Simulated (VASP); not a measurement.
Level of theory: HSE06 screened hybrid, VASP's PBE PAW potentials (set 64) (plane waves; VASP).

A VASP calculation is set up with these files.

**INCAR**
```
SYSTEM=Bi2Se3
PREC=Accurate; ENCUT=300; LREAL=.FALSE.
LASPH=.TRUE.; ISYM=3
EDIFF=1E-6; NELM=100; ALGO=Normal
LMAXMIX=4
ISMEAR=0; SIGMA=0.05
GGA=PE; LHFCALC=.TRUE.; AEXX=0.25
HFSCREEN=0.2; PRECFOCK=Fast
ISIF=2
LWAVE=.FALSE.; LCHARG=.FALSE.
```

### KPOINTS
```
K-points
0
G
  3 3 3
0 0 0
```

File POSCAR:
```
Bi2Se3
1
    2.1401140000     1.2355950000    10.1877260000
   -2.1401140000     1.2355950000    10.1877260000
    0.0000000000    -2.4711910000    10.1877260000
Bi Se
2 3
Direct
  0.3984400000   0.3984400000   0.3984400000
  0.6015600000   0.6015600000   0.6015600000
  0.0000000000   0.0000000000   0.0000000000
  0.2157170000   0.2157170000   0.2157170000
  0.7842830000   0.7842830000   0.7842830000
```

POTCAR, in this order: Bi_d Se (PBE.64 set). Program: vasp_std.

At this cut-off the stress carries a Pulay error, which pulls relaxed volumes low. Unless said otherwise, spin-orbit coupling is left out, though it shifts the bands of the heavy elements here.

Problem. What does the run give for the energy per atom (σ→0), pressure, largest force, band gap (on the k-mesh)?

Solution. 
```json
{
 "energy per atom (σ→0)": "-4.848 eV/atom",
 "band gap (on the k-mesh)": "0.95 eV",
 "pressure": "-5.10 GPa",
 "largest_force": "0.977 eV/Å"
}
```

### OSZICAR
```
...
DAV:  10    -0.242391974235E+02   -0.31836E-02   -0.21475E-02   376   0.667E-01    0.444E-01
DAV:  11    -0.242372957887E+02    0.19016E-02   -0.34291E-03   408   0.415E-01    0.222E-01
DAV:  12    -0.242376095649E+02   -0.31378E-03   -0.30914E-03   444   0.234E-01    0.112E-01
DAV:  13    -0.242375768739E+02    0.32691E-04   -0.18381E-04   388   0.940E-02    0.683E-02
DAV:  14    -0.242375491140E+02    0.27760E-04   -0.16888E-04   412   0.699E-02    0.384E-02
DAV:  15    -0.242375706091E+02   -0.21495E-04   -0.94693E-05   348   0.391E-02    0.272E-02
DAV:  16    -0.242375700726E+02    0.53643E-06   -0.32341E-06   332   0.183E-02
   1 F= -.24237570E+02 E0= -.24237570E+02  d E =-.126652E-12
```

The structure is a computed database's Bi2Se3 entry (R-3m) with its cell scaled, not an equilibrium geometry; how it stands against other phases isn't given here. The cell is stretched at this level, as the negative pressure shows, and neither cell nor atoms were relaxed, so the forces are large and the gap belongs to this stretched cell. The k-mesh is coarse (spacing up to 0.57 per Å, 2π included), so the numbers may not be converged in it.
